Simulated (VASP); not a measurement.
# Li16H3C in VASP: notebook, part 2 of 2

VASP 6.6.1. The steps go on from the part before.

## 4. Single point, PBE+D3(BJ)

File INCAR:

```
PREC = Accurate ; ENCUT = 520
EDIFF = 1E-7 ; ISMEAR = 0
SIGMA = 0.05 ; LREAL = Auto
LASPH = T ; NELM = 80
ALGO = Normal ; ISIF = 2
LWAVE = F ; LCHARG = F
GGA = PE ; IVDW = 12
NBANDS = 44
```

File KPOINTS:

```
Automatic mesh
0
Gamma
  3 3 1
```

File POSCAR:

```
Li16H3C
1.0
    6.9800000000      0.0000000000      0.0000000000
    3.4900000000      4.9356050000      0.0000000000
    0.0000000000      0.0000000000     18.4034080000
Li C H
16 1 3
Direct
   -0.2500000507      0.5000001013      0.0543378161
    0.2499999493      0.5000001013      0.0543378161
   -0.2500000000      1.0000000000      0.0543378161
    0.2500000000      1.0000000000      0.0543378161
    0.0155158174     -0.0309410903      0.1757649453
    0.5266627449     -0.0577896732      0.1745689168
    0.0258706385      0.4551492674      0.1759224704
    0.5188839642      0.4504847937      0.1760004451
   -0.2665305026      0.5268486842      0.2993521091
    0.2276490342      0.5407592382      0.2918699080
   -0.2739436244      1.0327084522      0.2991970835
    0.2351015421      1.0348648241      0.2993921561
    0.0290069718     -0.0638337144      0.4222021269
    0.4348201412      0.1235161647      0.4232954027
   -0.0354697570      0.5340214624      0.4190912900
    0.4923040972      0.5337534102      0.4188229158
    0.2291001914      0.5322784137      0.4888732565
    0.1946701716      0.3818711181      0.5074465012
    0.3950144273      0.4590622629      0.5181610384
    0.0977689433      0.7128497925      0.5214433109
```

Potentials or basis: VASP PAW PBE potentials, release 64 (Li_sv, C, H).

Run with:

```bash
$ cat potpaw_PBE.64/Li_sv/POTCAR potpaw_PBE.64/C/POTCAR potpaw_PBE.64/H/POTCAR > POTCAR
$ mpirun -np 1 vasp_std > vasp.out
```

OUTCAR:

```text
PREC = Accurate
   ENCUT = 520
   EDIFF = 1E-7
   ISMEAR = 0
   LREAL = Auto
   LASPH = T
   NELM = 80
   ISIF = 2
   GGA = PE
   IVDW = 12
 IVDW          = 12

 ion  position               nearest neighbor table
   1  0.750  0.500  0.054-
   2  0.250  0.500  0.054-
   3  0.750  0.000  0.054-
   4  0.250  0.000  0.054-
[... 445 lines left out ...]
  --------------------------------------------------------------------------------------
  -------------------------------------------------------------------------------------
  Total      -2.93733    -3.64229     0.10018     0.00922     0.02578     0.08444
  in kB      -7.42283    -9.20432     0.25317     0.02329     0.06514     0.21337
  external pressure =       -5.46 kB  Pullay stress =        0.00 kB

 VOLUME and BASIS-vectors are now :
 -----------------------------------------------------------------------------
  energy-cutoff  :      520.00
  volume of cell :      634.01
      direct lattice vectors                 reciprocal lattice vectors
     6.980000000  0.000000000  0.000000000     0.143266476 -0.101304703  0.000000000
     3.490000000  4.935605000  0.000000000     0.000000000  0.202609407  0.000000000
     0.000000000  0.000000000 18.403408000     0.000000000  0.000000000  0.054337762

 POSITION                                       TOTAL-FORCE (eV/Angst)
 -----------------------------------------------------------------------------------
      6.98000      2.46780      1.00000        -0.001963     -0.013451     -0.015699
      3.49000      2.46780      1.00000        -0.002808     -0.003654     -0.021909
      5.23500      0.00000      1.00000        -0.013734      0.013900     -0.009756
      1.74500      0.00000      1.00000         0.008108      0.009375     -0.016603
      3.49032      4.78289      3.23467         0.001640     -0.001947      0.001299
      6.96442      4.65038      3.21266        -0.000907     -0.001596      0.003062
[... 12 lines left out ...]
      4.35933      2.26575      9.53593         0.038681     -0.002360      0.006782
      3.17027      3.51835      9.59633        -0.005491      0.011812      0.008034
 -----------------------------------------------------------------------------------
    total drift:                               -0.003763      0.007764     -0.005935

  FREE ENERGIE OF THE ION-ELECTRON SYSTEM (eV)
  ---------------------------------------------------
  free  energy   TOTEN  =       -50.8363469073 eV

  energy  without entropy=      -50.8292535793  energy(sigma->0) =      -50.83280024
```

OSZICAR:

```text
N       E                     dE             d eps       ncg     rms          rms(c)
DAV:   1     0.328487279985E+03    0.32849E+03   -0.24566E+04   472   0.111E+03
DAV:   2     0.359512653709E+02   -0.29254E+03   -0.27630E+03   496   0.307E+02
DAV:   3    -0.238043308570E+02   -0.59756E+02   -0.59006E+02   692   0.906E+01
[... 14 lines left out ...]
DAV:  18    -0.484723500609E+02   -0.20920E-04   -0.10242E-05   704   0.823E-03    0.237E-03
DAV:  19    -0.484723565753E+02   -0.65144E-05   -0.13909E-06   456   0.371E-03    0.718E-04
DAV:  20    -0.484723575473E+02   -0.97197E-06   -0.42105E-07   520   0.200E-03    0.474E-04
DAV:  21    -0.484723577094E+02   -0.16213E-06   -0.68927E-08   416   0.109E-03    0.212E-04
DAV:  22    -0.484723577177E+02   -0.83096E-08   -0.25379E-08   392   0.740E-04
   1 F= -.50836347E+02 E0= -.50832800E+02  d E =-.709333E-02
```

It took 4.4 min on 1 thread of Intel Xeon 6975P-C (Granite Rapids), shared host; peak memory 0.71 GiB.

Results:

```
Free energy                : -50.8363 eV
Largest force              : 0.039 eV/Å
Band gap on the k mesh     : zero (an odd number of electrons rules out a gap without spin polarisation)
Dispersion energy per atom : -0.118 eV
```

Forces in eV/Å, atoms in the order of the input:
```
Li  -0.002 -0.013 -0.016
Li  -0.003 -0.004 -0.022
Li  -0.014  0.014 -0.010
Li   0.008  0.009 -0.017
Li   0.002 -0.002  0.001
Li  -0.001 -0.002  0.003
Li  -0.001 -0.004  0.002
Li   0.001  0.002 -0.001
Li   0.002 -0.010 -0.002
Li  -0.002 -0.004  0.004
Li   0.001  0.001  0.005
Li   0.001  0.002 -0.004
Li   0.006 -0.006  0.002
Li  -0.003 -0.012 -0.005
Li   0.014 -0.002  0.009
Li  -0.011  0.011  0.012
C    0.000  0.019  0.014
H   -0.032 -0.009  0.011
H    0.039 -0.002  0.007
H   -0.005  0.012  0.008
```

Caveat: the k points lie up to 0.37 Å⁻¹ apart, too coarse for converged energies and pressures of a metal; the cutoff is under 1.25 times the usual one of these potentials, so pressure, stress and relaxed cells hold a basis-set (Pulay) error; there is no dipole correction, which matters where the two faces differ.

## 5. Overview

```csv
cell,gap on the mesh (eV),largest force (eV/Å)
"as given, atomic positions A",none,0.07
"as given, atomic positions B",none,0.06
"as given, atomic positions C",none,0.04
```

Alike in all rows: task single point; level PBE+D3(BJ); potentials or basis VASP PAW PBE potentials, release 64 (Li_sv, C, H); no spin polarisation; k mesh 3 × 3 × 1; cutoff (eV) 520; smearing gaussian 0.05 eV.

Caveats: all runs use coarse meshes; the cutoff is under 1.25 times the usual one of these potentials, so pressure, stress and relaxed cells hold a basis-set (Pulay) error; there is no dipole correction, which matters where the two faces differ.

Absolute energies hang on the potentials; compare differences alone.
